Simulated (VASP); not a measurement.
# BeZn3Se4 (P-43m) in VASP: a series of runs, part 2 of 2

VASP 6.6.1. Earlier steps stand in the parts before.

### 3 Dielectric tensor, PBEsol

Input file INCAR:

```
SYSTEM = BeZn3Se4
PREC = Accurate ; ENCUT = 600
EDIFF = 1E-8 ; ISMEAR = 0
SIGMA = 0.03 ; LREAL = .FALSE.
LASPH = .TRUE. ; NELM = 80
ALGO = Fast ; ISIF = 2
LWAVE = .FALSE. ; LCHARG = .FALSE.
GGA = PS ; LEPSILON = .TRUE.
KPAR = 2
```

Input file KPOINTS:

```
regular mesh
0
Monkhorst
  6 6 6
  0 0 0
```

Input file POSCAR:

```
BeZn3Se4                                
1.0
    5.5139154836      0.0000000000     -0.0000000000
   -0.0000000000     -5.5139154836     -0.0000000000
    0.0000000000      0.0000000000     -5.5139154836
  Be              Zn              Se            
     1     3     4
Direct
     0.0000000000000000    0.5000000000000000    0.5000000000000000
     0.5000000000000000    1.0000000000000000    0.5000000000000000
     0.5000000000000000    0.5000000000000000    1.0000000000000000
     0.0000000000000000    1.0000000000000000    1.0000000000000000
     0.2363763534157629    0.2636236465842371    0.2636236465842371
     0.7636236465842371    0.7363763534157629    0.2636236465842371
     0.7636236465842371    0.2636236465842371    0.7363763534157629
     0.2363763534157629    0.7363763534157629    0.7363763534157629
```

Potentials or basis: VASP PAW PBE potentials, release 64 (Be, Zn, Se).

Launch:

```sh
cat potpaw_PBE.64/Be/POTCAR potpaw_PBE.64/Zn/POTCAR potpaw_PBE.64/Se/POTCAR > POTCAR
mpirun -np 2 vasp_std > vasp.out
```

OUTCAR:

```text
SYSTEM = BeZn3Se4
   PREC = Accurate
   ENCUT = 600
   EDIFF = 1E-8
   ISMEAR = 0
   LREAL = .FALSE.
   LASPH = .TRUE.
   NELM = 80
   ISIF = 2
   GGA = PS
   LEPSILON = .TRUE.

 ion  position               nearest neighbor table
   1  0.000  0.500  0.500-   5 2.26   6 2.26   7 2.26   8 2.26
   2  0.500  0.000  0.500-   5 2.43   6 2.43   7 2.43   8 2.43
   3  0.500  0.500  0.000-   5 2.43   6 2.43   7 2.43   8 2.43
   4  0.000  0.000  0.000-   5 2.43   6 2.43   7 2.43   8 2.43
   5  0.236  0.264  0.264-   1 2.26   2 2.43   3 2.43   4 2.43
   6  0.764  0.736  0.264-   1 2.26   2 2.43   3 2.43   4 2.43
   7  0.764  0.264  0.736-   1 2.26   2 2.43   3 2.43   4 2.43
   8  0.236  0.736  0.736-   1 2.26   2 2.43   3 2.43   4 2.43

  LATTYP: Found a simple cubic cell.
 ALAT       =     5.5139154836

  Lattice vectors:

 A1 = (   5.5139154836,   0.0000000000,   0.0000000000)
 A2 = (   0.0000000000,  -5.5139154836,   0.0000000000)
 A3 = (   0.0000000000,   0.0000000000,  -5.5139154836)

Analysis of symmetry for initial positions (statically):
=====================================================================
 Subroutine PRICEL returns:
 Original cell was already a primitive cell.

 Routine SETGRP: Setting up the symmetry group for a
 simple cubic supercell.

 Subroutine GETGRP returns: Found 24 space group operations
 (whereof  8 operations were pure point group operations)
 out of a pool of 48 trial point group operations.

The static configuration has the point symmetry D_2d.
 The point group associated with its full space group is T_d .

Analysis of symmetry for dynamics (positions and initial velocities):
=====================================================================
 Subroutine PRICEL returns:
 Original cell was already a primitive cell.

 Routine SETGRP: Setting up the symmetry group for a
 simple cubic supercell.

 Subroutine GETGRP returns: Found 24 space group operations
 (whereof  8 operations were pure point group operations)
 out of a pool of 48 trial point group operations.

The dynamic configuration has the point symmetry D_2d.
 The point group associated with its full space group is T_d .

 Subroutine INISYM returns: Found 24 space group operations
 (whereof  8 operations are pure point group operations),
 and found     1 'primitive' translations

----------------------------------------------------------------------------------------

                                     Primitive cell

  volume of cell :     167.6410

  direct lattice vectors                    reciprocal lattice vectors
     5.513915484  0.000000000  0.000000000     0.181359327  0.000000000  0.000000000
     0.000000000 -5.513915484  0.000000000     0.000000000 -0.181359327  0.000000000
     0.000000000  0.000000000 -5.513915484     0.000000000  0.000000000 -0.181359327

  length of vectors
     5.513915484  5.513915484  5.513915484     0.181359327  0.181359327  0.181359327

  position of ions in fractional coordinates (direct lattice)
     0.000000000  0.500000000  0.500000000
     0.500000000  0.000000000  0.500000000
[... 539 lines left out ...]
     0.000000000 -5.513915484  0.000000000     0.000000000 -0.181359327  0.000000000
     0.000000000  0.000000000 -5.513915484     0.000000000  0.000000000 -0.181359327

 POSITION                                       TOTAL-FORCE (eV/Angst)
 -----------------------------------------------------------------------------------
      0.00000     -2.75696     -2.75696        -0.000000     -0.000000     -0.000000
      2.75696      0.00000     -2.75696         0.000000     -0.000000     -0.000000
      2.75696     -2.75696      0.00000         0.000000     -0.000000     -0.000000
      0.00000      0.00000      0.00000        -0.000000     -0.000000     -0.000000
      1.30336     -1.45360     -1.45360        -0.000655     -0.000655     -0.000655
      4.21056     -4.06032     -1.45360         0.000655      0.000655     -0.000655
      4.21056     -1.45360     -4.06032         0.000655     -0.000655      0.000655
      1.30336     -4.06032     -4.06032        -0.000655      0.000655      0.000655
 -----------------------------------------------------------------------------------
    total drift:                               -0.000000      0.000000      0.000000

  FREE ENERGIE OF THE ION-ELECTRON SYSTEM (eV)
  ---------------------------------------------------
  free  energy   TOTEN  =       -29.6483425114 eV

  energy  without entropy=      -29.6483425114  energy(sigma->0) =      -29.64834251

 HEAD OF MICROSCOPIC STATIC DIELECTRIC TENSOR (INDEPENDENT PARTICLE, excluding Hartree and local field effects)
 ------------------------------------------------------
           7.458809     0.000000    -0.000000
           0.000000     7.458809     0.000000
          -0.000000    -0.000000     7.458809
 ------------------------------------------------------

 Free energy of the ion-electron system (eV)
  ---------------------------------------------------
  ---------------------------------------------------
  free energy    TOTEN  =        -2.98445819 eV

  energy without entropy =       -2.98445819

------------------------ aborting loop because EDIFF is reached ----------------------------------------

--------------------------------------- Ionic step        2  -------------------------------------------

------------------------ aborting loop because EDIFF is reached ----------------------------------------

--------------------------------------- Ionic step        3  -------------------------------------------

 Free energy of the ion-electron system (eV)
  ---------------------------------------------------
  ---------------------------------------------------
  free energy    TOTEN  =        -2.98446356 eV

  energy without entropy =       -2.98446356

------------------------ aborting loop because EDIFF is reached ----------------------------------------

 PIEZOELECTRIC TENSOR FIELD DIRECTION 3  (e Angst)
 -----------------------------------------------------------------------------
    -0.00522 -7.01829  0.00000           ( -0.00000  0.10544  0.00000)
    -7.01829 -0.00522  0.00000           (  0.10544 -0.00000  0.00000)
     0.00000  0.00000  0.00629           (  0.00000  0.00000 -0.00000)

 PIEZOELECTRIC TENSOR FIELD DIRECTION 3  (C/m^2)
 -----------------------------------------------------------------------------
    -0.00050 -0.67075  0.00000
    -0.67075 -0.00050  0.00000
     0.00000  0.00000  0.00060

 MACROSCOPIC STATIC DIELECTRIC TENSOR (including local field effects in DFT)
 ------------------------------------------------------
           6.989028     0.000000    -0.000000
           0.000000     6.989028     0.000000
          -0.000000    -0.000000     6.989028
 ------------------------------------------------------

 PIEZOELECTRIC TENSOR (including local field effects)  for field in x, y, z        (e  Angst)
          XX          YY          ZZ          XY          YZ          ZX
  --------------------------------------------------------------------------------
  x    -0.00000     0.00000     0.00000     0.00000    -7.02038     0.00000
  y     0.00000     0.00000     0.00000     0.00000     0.00000    -7.02038
  z     0.00000     0.00000     0.00000    -7.02038     0.00000    -0.00000

 PIEZOELECTRIC TENSOR (including local field effects)  for field in x, y, z        (C/m^2)
          XX          YY          ZZ          XY          YZ          ZX
  --------------------------------------------------------------------------------
  x    -0.00000     0.00000     0.00000     0.00000    -0.67095     0.00000
  y     0.00000     0.00000     0.00000     0.00000     0.00000    -0.67095
  z     0.00000     0.00000     0.00000    -0.67095     0.00000    -0.00000

 BORN EFFECTIVE CHARGES (including local field effects) (in |e|, cummulative output)
 ---------------------------------------------------------------------------------
 ion    1
    1     1.63663     0.00000     0.00000
    2     0.00000     1.63663     0.00000
    3     0.00000     0.00000     1.63663
 ion    2
    1     2.10577     0.00000     0.00000
    2     0.00000     2.10577    -0.00000
    3     0.00000     0.00000     1.78745
 ion    3
    1     2.10577     0.00000     0.00000
    2     0.00000     1.78745     0.00000
    3    -0.00000    -0.00000     2.10577
 ion    4
    1     1.78745     0.00000     0.00000
    2     0.00000     2.10577    -0.00000
    3     0.00000     0.00000     2.10577
 ion    5
    1    -1.90890    -0.06170    -0.06170
    2    -0.06170    -1.90890    -0.06170
    3    -0.06170    -0.06170    -1.90890
 ion    6
    1    -1.90890    -0.06170     0.06170
    2    -0.06170    -1.90890     0.06170
    3     0.06170     0.06170    -1.90890
 ion    7
    1    -1.90890     0.06170    -0.06170
    2     0.06170    -1.90890     0.06170
    3    -0.06170     0.06170    -1.90890
 ion    8
    1    -1.90890     0.06170     0.06170
    2     0.06170    -1.90890    -0.06170
    3     0.06170    -0.06170    -1.90890
```

Run time: 15 min. Hardware: 2 MPI ranks of Intel Xeon Platinum 8488C (Sapphire Rapids), shared host; peak memory 0.79 GiB.

What came out:

```yaml
Electronic_dielectric_tensor_diagonal: 6.99
Born_charges_mean_of_the_diagonal: Be +1.64; Zn +2.00; Se -1.91 e
```

Electronic dielectric tensor:
```
6.99 0.00 0.00
0.00 6.99 0.00
0.00 0.00 6.99
```

Born effective charge tensors (e):
atom 1, Be
```
1.64 0.00 0.00
0.00 1.64 0.00
0.00 0.00 1.64
```
atom 2, Zn
```
2.11 0.00 0.00
0.00 2.11 0.00
0.00 0.00 1.79
```
atom 3, Zn
```
2.11 0.00 0.00
0.00 1.79 0.00
0.00 0.00 2.11
```
atom 4, Zn
```
1.79 0.00 0.00
0.00 2.11 0.00
0.00 0.00 2.11
```
atom 5, Se
```
-1.91 -0.06 -0.06
-0.06 -1.91 -0.06
-0.06 -0.06 -1.91
```
atom 6, Se
```
-1.91 -0.06  0.06
-0.06 -1.91  0.06
 0.06  0.06 -1.91
```
atom 7, Se
```
-1.91  0.06 -0.06
 0.06 -1.91  0.06
-0.06  0.06 -1.91
```
atom 8, Se
```
-1.91  0.06  0.06
 0.06 -1.91 -0.06
 0.06 -0.06 -1.91
```
